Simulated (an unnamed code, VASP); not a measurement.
# Cross-check of C (graphene 4 layers, ABC) between VASP and the unnamed code

Wanted: the spread between two codes on one cell, functional and k mesh. The structure shown is the start of the unnamed-code relaxation below; VASP solves that cell, so the two are compared at the walk's first step.

Calculated with the unnamed code; plane waves, with VASP 6.6.1 beside it; PBE with D3(BJ).

## (1) The structure

The cell holds 8 atoms: 8 C. Its edges and angles: a = 2.467 Å, b = 2.467 Å, c = 43.900 Å, α = 90.0°, β = 90.0°, γ = 120.0°. Vacuum lies along c. The height across the vacuum is the one that the program set for its solve, not the one typed.

## (2) the unnamed code: relaxation, PBE with D3(BJ)

The unnamed code runs on its default PAW (the set named soft_2) files.

The two programs are compared at the cell with which this relaxation starts, whose forces are those of its first step.

Contents of input.yaml:

```yaml
crystal:
  lattice:
    - [2.467, 0.0, 0.0]
    - [-1.2335, 2.1364846711, 0.0]
    - [0.0, 0.0, 28.05]
  atoms:
    - { symbol: C, position: [0.6666666667, 0.3333333333, 0.320855615] }
    - { symbol: C, position: [0.3333333333, 0.6666666667, 0.320855615] }
    - { symbol: C, position: [0.0, 0.0, 0.440285205] }
    - { symbol: C, position: [0.6666666667, 0.3333333333, 0.440285205] }
    - { symbol: C, position: [0.3333333333, 0.6666666667, 0.559714795] }
    - { symbol: C, position: [0.0, 0.0, 0.559714795] }
    - { symbol: C, position: [0.6666666667, 0.3333333333, 0.679144385] }
    - { symbol: C, position: [0.3333333333, 0.6666666667, 0.679144385] }
  periodic: [true, true, false]
kpoints:
  mp_grid: { grid: [18, 18, 1] }
hamiltonian:
  xc: pbe
  dispersion: d3bj
scf:
  occupations: { method: fermi_dirac, width: 0.05 }
  convergence: { dr2_threshold: 1.0e-09 }
relax:
  f_tol: 0.004
  max_steps: 90
  cell: {}
output:
  write_potential: true
  write_density: true
  volumetric_format: npy
```

Run with:

```console
dft run input.yaml --threads 4 --pin off --max-ram 6144MiB --backend cpu --events-out ev --progress --plain --runs-dir out
```

Numbers of over 12 decimals in the logs are rounded to 6 here.

Log:

```text
Warning: crystal.periodic: the lattice vector that does not repeat stood 0.000° off the slab's normal, 28.050 Å along it as the deck builds it. The run solves the slab on a vector along the normal, 43.900 Å long, with every atom where it was (on the deck's vector they left 18.00 Å outside them, and the widest stretch free of ions among them is 3.35 Å). A fractional position that the run reports is one of the run's ce [...]
Warning: relax.cell: scf.convergence.dr2_threshold = 1e-9 eV is looser than the 1.99003737568e-10 eV advised for a relaxation that steers and ends on the stress (1e-10 eV for each atom of the cell: 8, times the square of relax.cell.stress_2d_tol = 0.05 N/m over 20.0 Å (the atoms' height at the walk's start and 5 Å past either face), 2.494e-2 GPa, over a crystal's default 0.05). What an SCF threshold leaves in a stress goes as its square root, and in the free energy as the threshold itself, and one threshold admits the most on a small cell: [figures from the program's tests cut] Set scf.convergence.dr2_threshold to 1.99003737568e-10 eV or tighter. [rest of the remark cut]
crystal.periodic: the lattice vector that does not repeat stood 0.000° off the slab's normal, 28.050 Å along it as the deck builds it. The run solves the slab on a vector along the normal, 43.900 Å long, with every atom where it was (on the deck's vector they left 18.00 Å outside them, and the widest stretch free of ions among them is 3.35 Å). A fractional position that the run reports is one of the run's cell, which [...]
Engine: dft, aarch64-unknown-linux-gnu
Pseudopotentials: kind: paw
Pseudopotential: C, paw, valence charge 4, recommended cutoff 420 eV (normal), C.paw
Functional definition: PBE
  parameter kappa = 0.804
  parameter beta = 0.066725
  exchange = pbe_x(kappa = kappa, mu = beta*pi^2/3)
  correlation = pbe_c(beta = beta)
Crystal: 8 atoms, lattice volume = 231.384 Å³
[...]
SCF iter   6: F=—  HF=-2008.559325 eV  |F-HF|=—  |Δ(HF+E_count)|=   8.05e-5  Δρ=6.29e-6  dr2=2.94e-8  ethr=1.21e-9  ⟨swp⟩=3.1  Hψ=1739  notcnv=0  defer=10
SCF iter   7: F=—  HF=-2008.559325 eV  |F-HF|=—  |Δ(HF+E_count)|=   8.15e-8  Δρ=1.10e-6  dr2=2.24e-9  ethr=9.18e-11  ⟨swp⟩=3.1  Hψ=1734  notcnv=0  defer=10
SCF iter   8: F=-2008.559325 eV  HF=-2008.559325 eV  |F-HF|=5.09e-11  |Δ(HF+E_count)|=   1.63e-9  Δρ=3.66e-7  dr2=1.97e-10  ethr=3.13e-12  ⟨swp⟩=10.2  Hψ=5753  notcnv=0
SCF 5 converged in 8 iterations: F = -2008.559325 eV  dr2 = 1.97e-10
relax step   5: F+E_penalty+E_count = -2008.55932499 eV  Δ(F+E_penalty+E_count) = -1.047e-5 eV  max|allowed force component| = 2.217e-4 eV/Å  Δτ_max = 0.0073 Å  P = -0.008 N/m  Ω = 231.040 Å³  energy of the carried Pulay correction = +3.370e-4 eV  fix = [c, alpha, beta]  reactions: c -0.000 N/m  (8 SCF iters, accepted)
Initial wavefunctions: pseudopotential atomic-orbital guess (no wavefunctions were taken with the density)
iter 1 solved again at ethr=2.62e-7 eV; its pass at ethr=3.10e-3 eV (dr2=8.37e-5 eV) is discarded
SCF iter   1: F=—  HF=-2008.559035 eV  |F-HF|=—  |Δ(HF+E_count)|=         —  Δρ=6.11e-6  dr2=1.18e-8  ethr=2.62e-7  ⟨swp⟩=6.1  Hψ=12372  notcnv=0  defer=1
eigensolver tolerance schedule: the retry pair's looser diagonalisation over-reported the residual by 7105.29 of it (diagonalisation noise at 1.50 of the residual, at the tolerance the schedule requests for it); recorded, not acted on — ethr = c·dr2/N_el stays at c = 1.0e-1
preconditioner: auto → LDOS  [metal: Δε(μ)=0.322 eV  Ē_g=15.142 eV  σ=0.050 eV  W_gap=0.50  n_scr=26 (ndim 8)  ℏωp=13.8 eV  f_vac=0.683  D(μ)=0.13/eV (n_scr^D=4)  β→1.0]
SCF iter   2: F=—  HF=-2008.558919 eV  |F-HF|=—  |Δ(HF+E_count)|=   1.16e-4  Δρ=1.09e-6  dr2=2.09e-9  ethr=3.68e-11  ⟨swp⟩=4.7  Hψ=2737  notcnv=0
SCF iter   3: F=—  HF=-2008.558919 eV  |F-HF|=—  |Δ(HF+E_count)|=  9.72e-10  Δρ=6.57e-7  dr2=2.13e-9  ethr=3.13e-12  ⟨swp⟩=21.7  Hψ=8143  notcnv=0
SCF iter   4: F=-2008.558919 eV  HF=-2008.558919 eV  |F-HF|=1.73e-11  |Δ(HF+E_count)|=  3.29e-10  Δρ=1.75e-7  dr2=1.19e-10  ethr=3.13e-12  ⟨swp⟩=8.0  Hψ=5695  notcnv=0
SCF 6 converged in 4 iterations: F = -2008.558919 eV  dr2 = 1.19e-10
relax step   6: F+E_penalty+E_count = -2008.55891923 eV  Δ(F+E_penalty+E_count) = +4.058e-4 eV  max|allowed force component| = 2.299e-4 eV/Å  Δτ_max = 0.0000 Å  P = -0.020 N/m  Ω = 231.040 Å³  fix = [c, alpha, beta]  reactions: c -0.000 N/m  stress off target by 2.03e-2 N/m on what of the cell is left free  SCF on the basis re-selected at this cell (its energy is not comparable with the rows above)  (4 SCF iters)
basis re-selected at this cell: Δ(F+E_penalty+E_count) = +4.058e-4 eV, ΔP = -0.012 N/m vs the last step (what re-selecting the basis moved, of the pressure what is left beyond the Pulay correction that the steps carried, after the strain that the cell walked since its last selection, with what the two solves' SCF thresholds leave and, on support functions, any second-order correction that the steps lacked; it is no m [...]
WARN: The output density's exchange-correlation potential varies sharply where the density is thin. Do not read a vacuum level from v_tot or v_xc, or from such a field of the output density. On a cell that repeats whose density bears no net charge and no dipole along the vacuum's axis use v_es (v_loc + v_h of the components); under efield.dipole_correction with no amplitude use v_es + v_field, which holds any externa [...]
SCF converged after 4 iterations
Free energy (F): -2008.558919 eV
Harris-Foulkes:  -2008.558919 eV  (|F-HF|=1.73e-11)
Internal energy: -2008.558018 eV  (E = F + TS)
E sigma→0 (E₀):  -2008.558468 eV
Entropy (-TS):   -0.000902 eV (-0.113 meV/atom)
Fermi energy:    -4.275720 eV
--- Per-component energies (eV) ---
  E_band       = -429.375489
  E_kinetic    = 727.297429
  E_local      = -117210.471986  (includes V_loc(G=0)·N_el)
  E_nonlocal   = 218.411986
  E_hartree    = 58182.648276
  E_xc         = -384.032154
  E_vxc        = -475.480449  (∫ρ·V_xc dr)
  E_paw        = -794.752753  (= ΣΔE_a)
  E_vpaw       = -54.429124  (= ΣTr[D̂ρ^β])
  E_aug_tail   = 0.000060  (compensation charges beyond the density's cutoff)
  E_ewald      = 57253.433652
  E_disp       = -1.092527  (pairwise vdW)
  E_smearing   = -0.000902  (= −TS)
  E_closure    = -0.000000  (closes the sum)
  Σ components = -2008.558919   (vs F -2008.558919, Δ=0.00e0)
--- Forces (eV/Å), atoms counted from 1 ---
  atom   1  C     -0.00000000     0.00000000    -0.00017545
  atom   2  C      0.00000000    -0.00000000     0.00011501
  atom   3  C      0.00000000     0.00000000     0.00002466
  atom   4  C      0.00000000    -0.00000000     0.00022993
  atom   5  C      0.00000000     0.00000000    -0.00022993
  atom   6  C     -0.00000000    -0.00000000    -0.00002466
  atom   7  C      0.00000000     0.00000000    -0.00011501
  atom   8  C      0.00000000    -0.00000000     0.00017545
  max |Σ_I F_I| component: 1.48e-16 eV/Å
--- 2D stress c σ (N/m, compression-positive) ---
       -0.020256      -0.000000       0.000000
       -0.000000      -0.020256       0.000000
        0.000000       0.000000      -0.000000
  P = ½ c Tr σ = -0.0203 N/m
--- Band table (eV; the first three rows and the last of 37) ---
  k-point 0: bands = ["-23.9116", "-23.8381", "-23.7524", "-23.6820", "-12.6217", "-12.1844", "-11.6167", "-11.0987", "-7.3142", "-7.3142", "-7.3087", "-7.3087", "-7.3033", "-7.3033", "-7.3006", "-7.3006", "-0.7432", "-0.6618", "0.3828", "0.5249", "0.8956", "1.7444", "2.1359", "2.8119"]
  k-point 1: bands = ["-23.8381", "-23.7650", "-23.6797", "-23.6096", "-12.5325", "-12.0964", "-11.5303", "-11.0138", "-7.6153", "-7.6079", "-7.6005", "-7.5958", "-7.4729", "-7.4661", "-7.4594", "-7.4551", "-0.6453", "-0.5631", "0.4801", "0.6256", "0.9894", "1.8402", "2.2341", "2.9011"]
  k-point 2: bands = ["-23.6181", "-23.5459", "-23.4618", "-23.3927", "-12.2660", "-11.8333", "-11.2721", "-10.7609", "-8.4406", "-8.4292", "-8.4171", "-8.4085", "-7.8929", "-7.8839", "-7.8747", "-7.8683", "-0.3516", "-0.2671", "0.7715", "0.9274", "1.2713", "2.1270", "2.5284", "3.1677"]
  k-point 36: bands = ["-16.9198", "-16.9161", "-16.9161", "-16.8673", "-16.8673", "-16.8293", "-16.8280", "-16.8280", "-14.8397", "-14.8397", "-14.8350", "-14.8350", "-4.6150", "-4.5978", "-4.5978", "-4.2756", "-4.2756", "-3.9658", "-3.9597", "-3.9597", "6.2466", "6.2533", "6.2533", "6.3688"]
  the weakly bound empty levels are not read free of the cell's end (no_gap_told)
--- Relaxed structure (5 steps of the walk, 4 accepted, 1 SCFs on fresh bases) ---
  F+E_penalty+E_count = -2008.55891923 eV   max|allowed force component| = 2.299e-4 eV/Å   (the final SCF, on the basis selected at the relaxed cell)
  cell:  # Å, volume = 231.0402 Å³
    - [2.465166, 0.0, 0]
    - [-1.232583, 2.134897, 0]
    - [0, 0, 43.900000]
  atoms:
    - { symbol: C, position: [0.666667, 0.333333, 0.203940] }
    - { symbol: C, position: [0.333333, 0.666667, 0.203928] }
    - { symbol: C, position: [0, 0, 0.281065] }
    - { symbol: C, position: [0.666667, 0.333333, 0.281041] }
    - { symbol: C, position: [0.333333, 0.666667, 0.357911] }
    - { symbol: C, position: [0, 0, 0.357887] }
    - { symbol: C, position: [0.666667, 0.333333, 0.435024] }
    - { symbol: C, position: [0.333333, 0.666667, 0.435012] }
```

Run time: 23 s. Hardware: 4 threads of Arm Neoverse V2, shared host.

## (3) VASP: single point, PBE with D3(BJ), start cell

The same cell, functional, mesh and smearing now go to VASP, with its own data sets.

Lines of VASP's logs that name or quote its potential files are left out.

Contents of INCAR:

```
SYSTEM = C
PREC = Accurate
ENCUT = 520
EDIFF = 1E-06
NELM = 120
ISMEAR = -1
SIGMA = 0.05
LREAL = .FALSE.
ALGO = Normal
GGA = PE
IVDW = 12
NBANDS = 24
LORBIT = 11
LWAVE = .FALSE.
LCHARG = .FALSE.
ISIF = 2
LDIPOL = .TRUE.
IDIPOL = 3
DIPOL = 0.5 0.5 0.319
LVHAR = .TRUE.
LASPH = .TRUE.
GGA_COMPAT = .FALSE.
NELMDL = -8
KPAR = 2
```

Contents of POSCAR:

```
C
1.0
    2.4670000000      0.0000000000      0.0000000000
   -1.2335000000      2.1364850000      0.0000000000
    0.0000000000      0.0000000000     43.9000000000
C
8
Direct
    0.6666664326      0.3333333333      0.2050113895
    0.3333330992      0.6666666667      0.2050113895
    0.9999997659      1.0000000000      0.2813211845
    0.6666664326      0.3333333333      0.2813211845
    0.3333330992      0.6666666667      0.3576309795
    0.9999997659      1.0000000000      0.3576309795
    0.6666664326      0.3333333333      0.4339407745
    0.3333330992      0.6666666667      0.4339407745
```

Contents of KPOINTS:

```
Automatic mesh
0
Gamma
18 18 1
0 0 0
```

The projector-augmented-wave data sets are C (PBE family, release 64).

Run with:

```console
mpirun -np 2 vasp_std
```

Log:

```text
[banner, memory and clock lines left out]
running    2 mpi-ranks, on    1 nodes
 distrk:  each k-point on    1 cores,    2 groups
 distr:  one band on    1 cores,    1 groups

 POSCAR found type information on POSCAR C
 POSCAR found :  1 types and       8 ions
 LDA part: xc-table for (Slater+PW92), standard interpolation
 POSCAR, INCAR and KPOINTS ok, starting setup
 FFT: planning ... GRIDC
 FFT: planning ... GRID_SOFT
 FFT: planning ... GRID
 WAVECAR not read
 entering main loop
       N       E                     dE             d eps       ncg     rms          rms(c)
DAV:   1     0.263364878622E+03    0.26336E+03   -0.13065E+04  1800   0.105E+03
DAV:   2    -0.448618770903E+02   -0.30823E+03   -0.28510E+03  2600   0.251E+02
DAV:   3    -0.776375617713E+02   -0.32776E+02   -0.32543E+02  2240   0.909E+01
DAV:   4    -0.784754378285E+02   -0.83788E+00   -0.83429E+00  2304   0.183E+01
DAV:   5    -0.785035994901E+02   -0.28162E-01   -0.28129E-01  2424   0.306E+00
DAV:   6    -0.785046579118E+02   -0.10584E-02   -0.10578E-02  2536   0.583E-01
DAV:   7    -0.785046907241E+02   -0.32812E-04   -0.32805E-04  2480   0.855E-02
DAV:   8    -0.785046920341E+02   -0.13100E-05   -0.13097E-05  2176   0.165E-02    0.126E+01
DAV:   9    -0.749183790888E+02    0.35863E+01   -0.34772E+00  2144   0.919E+00    0.738E+00
DAV:  10    -0.737235153544E+02    0.11949E+01   -0.43647E+00  2216   0.103E+01    0.187E+00
DAV:  11    -0.737226276500E+02    0.88770E-03   -0.17818E-01  2200   0.204E+00    0.131E-01
DAV:  12    -0.737217767646E+02    0.85089E-03   -0.61254E-03  2320   0.419E-01    0.923E-02
DAV:  13    -0.737200888748E+02    0.16879E-02   -0.12937E-03  2280   0.177E-01    0.531E-02
DAV:  14    -0.737197238860E+02    0.36499E-03   -0.34105E-04  2232   0.899E-02    0.284E-02
[...]
DAV:  18    -0.737208005588E+02   -0.31442E-03   -0.21296E-05  1776   0.227E-02    0.424E-03
DAV:  19    -0.737209435365E+02   -0.14298E-03   -0.78269E-06  1848   0.126E-02    0.244E-03
DAV:  20    -0.737209814041E+02   -0.37868E-04   -0.13581E-06  1768   0.529E-03    0.764E-04
DAV:  21    -0.737210011389E+02   -0.19735E-04   -0.61323E-07  1584   0.323E-03    0.761E-04
DAV:  22    -0.737210078802E+02   -0.67413E-05   -0.91803E-08  1440   0.157E-03    0.440E-04
DAV:  23    -0.737210141052E+02   -0.62249E-05   -0.63408E-08  1456   0.133E-03    0.205E-04
DAV:  24    -0.737210153123E+02   -0.12071E-05   -0.13718E-08  1376   0.719E-04    0.107E-04
DAV:  25    -0.737210156858E+02   -0.37353E-06   -0.32648E-09  1344   0.394E-04
   1 F= -.74823184E+02 E0= -.74822739E+02  d E =-.889674E-03
```

Hardware: 2 MPI ranks of Intel Xeon 6975P-C (Granite Rapids), shared host.

From OUTCAR (step 3):

```text
ion  position               nearest neighbor table
   1  0.667  0.333  0.205-   2 1.42   2 1.42   2 1.42
   2  0.333  0.667  0.205-   1 1.42   1 1.42   1 1.42
   3  1.000  0.000  0.281-   4 1.42   4 1.42   4 1.42
   4  0.667  0.333  0.281-   3 1.42   3 1.42   3 1.42
   5  0.333  0.667  0.358-   6 1.42   6 1.42   6 1.42
   6  1.000  0.000  0.358-   5 1.42   5 1.42   5 1.42
   7  0.667  0.333  0.434-   8 1.42   8 1.42   8 1.42
   8  0.333  0.667  0.434-   7 1.42   7 1.42   7 1.42

  LATTYP: Found a hexagonal cell.
 ALAT       =     2.4670000000
 C/A-ratio  =    17.7948925821

 Subroutine GETGRP returns: Found 12 space group operations
 (whereof  6 operations were pure point group operations)

The static configuration has the point symmetry C_3v.
 The point group associated with its full space group is D_3d.

 Found     37 irreducible k-points:

   k-points           NKPTS =     37   k-points in BZ     NKDIM =     37   number of bands    NBANDS=     24

   dimension x,y,z NGX =    18 NGY =   18 NGZ =  336
   dimension x,y,z NGXF=    36 NGYF=   36 NGZF=  672

   ENCUT  =  520.0 eV  38.22 Ry    6.18 a.u.   4.59  4.59 81.62*2*pi/ulx,y,z

   NELECT =      32.0000    total number of electrons

 k-points in reciprocal lattice and weights: Automatic mesh
   0.00000000  0.00000000  0.00000000       0.003
   0.05555556  0.00000000  0.00000000       0.019
   0.11111111  0.00000000  0.00000000       0.019
   0.16666667  0.00000000  0.00000000       0.019
   0.22222222  0.00000000  0.00000000       0.019
   0.27777778 -0.00000000  0.00000000       0.019
   0.33333333  0.00000000  0.00000000       0.019
   0.38888889  0.00000000  0.00000000       0.019
   0.44444444  0.00000000  0.00000000       0.019
[...]
0.33333333  0.27777778  0.00000000       0.037
   0.33333333  0.33333333  0.00000000       0.006

 dipolmoment           0.000000      0.000000     -0.000002 electrons x Angstroem

 average (electrostatic) potential at core
       1 -56.9794       2 -56.9615       3 -56.9727       4 -56.9720       5 -56.9720
       6 -56.9727       7 -56.9615       8 -56.9795

 E-fermi :  -1.5446

 k-point     1 :       0.0000    0.0000    0.0000
  band No.  band energies     occupation
    ...
     12      -4.5749      2.00000
     13      -4.5684      2.00000
     14      -4.5684      2.00000
     15      -4.5655      2.00000
     16      -4.5655      2.00000
     17       2.0095      0.00000
     18       2.0879      0.00000
     19       2.7298      0.00000
     20       2.8958      0.00000
     21       3.0941      0.00000
    ...

 k-point     2 :       0.0556    0.0000    0.0000
  band No.  band energies     occupation
    ...
     12      -4.8602      2.00000
     13      -4.7396      2.00000
     14      -4.7318      2.00000
     15      -4.7238      2.00000
     16      -4.7196      2.00000
     17       2.1073      0.00000
     18       2.1865      0.00000
     19       2.8314      0.00000
     20       2.9972      0.00000
     21       3.1938      0.00000
    ...

 k-point     3 :       0.1111    0.0000    0.0000
  band No.  band energies     occupation
    ...
     12      -5.6708      2.00000
     13      -5.1582      2.00000
     14      -5.1480      2.00000
     15      -5.1372      2.00000
     16      -5.1307      2.00000
     17       2.4009      0.00000
     18       2.4822      0.00000
     19       3.1360      0.00000
     20       3.3015      0.00000
     21       3.4925      0.00000
    ...

 Edisp (eV)   -1.10217

  Total      -0.13462    -0.13462     0.06973     0.00000     0.00000     0.00000
  in kB      -0.93216    -0.93216     0.48285     0.00000     0.00000     0.00000
  external pressure =       -0.46 kB  Pullay stress =        0.00 kB

  energy-cutoff  :      520.00
  volume of cell :      231.38
      direct lattice vectors                 reciprocal lattice vectors
     2.467000000  0.000000000  0.000000000     0.405350628  0.234029258  0.000000000
    -1.233500000  2.136485000  0.000000000     0.000000000  0.468058517  0.000000000
     0.000000000  0.000000000 43.900000000     0.000000000  0.000000000  0.022779043

 POSITION                                       TOTAL-FORCE (eV/Angst)
 -----------------------------------------------------------------------------------
      1.23350      0.71216      9.00000        -0.000000      0.000000      0.002967
     -0.00000      1.42432      9.00000        -0.000000      0.000000     -0.015674
      2.46700      0.00000     12.35000        -0.000000      0.000000      0.021025
      1.23350      0.71216     12.35000         0.000000     -0.000000     -0.016986
     -0.00000      1.42432     15.70000        -0.000000      0.000000      0.016986
      2.46700      0.00000     15.70000         0.000000      0.000000     -0.021025
      1.23350      0.71216     19.05000         0.000000     -0.000000      0.015674
     -0.00000      1.42432     19.05000         0.000000     -0.000000     -0.002967
 -----------------------------------------------------------------------------------
    total drift:                                0.000872     -0.000001     -0.000002

  FREE ENERGIE OF THE ION-ELECTRON SYSTEM (eV)
  ---------------------------------------------------
  free  energy   TOTEN  =       -74.8231837573 eV

  energy  without entropy=      -74.8222940832  energy(sigma->0) =      -74.82273892

 vacuum level on the upper side and lower side of the slab         2.742         2.742

 total charge
# of ion       s       p       d       tot
------------------------------------------
    1        0.863   1.784   0.000   2.647
    2        0.862   1.786   0.000   2.649
    3        0.863   1.786   0.000   2.648
    4        0.863   1.786   0.000   2.648
    5        0.863   1.786   0.000   2.648
    6        0.863   1.786   0.000   2.648
    7        0.862   1.786   0.000   2.649
    8        0.863   1.784   0.000   2.647
--------------------------------------------------
tot          6.901  14.284   0.000  21.185

[... 3 further parts left out ...]
```

## (4) Side by side

Known differences besides the potentials themselves: the unnamed code cuts the interaction across the vacuum, VASP repeats the sheet with a dipole correction (LDIPOL); the cutoff is 420 eV in the unnamed code and 520 eV in VASP. Total energies have different zeros and are not compared.

Where the cell holds vacuum, a pressure given here is an average over it and none of the material.

## (5) Summary of results

```
r.m.s. force difference (single point, PBE with D3(BJ), start cell) : 0.13 meV/Å
```

The r.m.s. force difference is 0.13 meV/Å (single point, PBE with D3(BJ), start cell), within the 12 meV/Å picked in this series as the mark of a large difference. 1 further pair of this series is not shown here. Such differences can come from data sets, numerical settings and the points named under the comparisons, not from the functional's error against experiment.

[Lines on the potential files, build, host, timing and source positions are cut from VASP's logs without a mark.]

[Logs are printed without paths, hosts, clocks, repeated set-up lines and the standing remarks that a program may print on its own settings, such as how far it seeks lower states.]

[Hosts, paths, dates, database ids (printed as entryN), source tags and the programs' standing remarks are cut or masked in the printed files.]

[VASP runs that did not converge can be left out without a line of their own.]
